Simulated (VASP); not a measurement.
Input:

```yaml
crystal:
  lattice:
    - [0.00000, 3.23826, 3.23826]
    - [3.23826, 0.00000, 3.23826]
    - [3.23826, 3.23826, 0.00000]
  atoms:
    - { symbol: Sn, position: [0.00000, 0.00000, 0.00000] }
    - { symbol: Sn, position: [0.25000, 0.25000, 0.25000] }
```

These are LDA (Ceperley-Alder, Perdew-Zunger), VASP's LDA PAW potentials (set 64) (plane waves; VASP) values and carry that method's errors. Numerical set-up: 400 eV cut-off, 9×9×9 Γ-centred mesh, first-order Methfessel-Paxton smearing of 0.10 eV, potentials Sn_d.

Unless said otherwise, spin-orbit coupling is left out, though it shifts the bands of the heavy elements here.

Question: What does the run give for the energy per atom (σ→0), band gap (on the k-mesh) with the smallest direct gap where there is one?

Answer: 
```
Property                                                     Value
------------------------  ----------------------------------------
band gap (on the k-mesh)  none (metal, semimetal or under 0.01 eV)
energy per atom (σ→0)                               -4.469 eV/atom
```

The absolute energy has meaning only against runs of the same code, potentials and settings.

The compound is Sn in the diamond structure, grey tin, stable below 13 °C. It was relaxed first. The start is the result of an earlier pass.
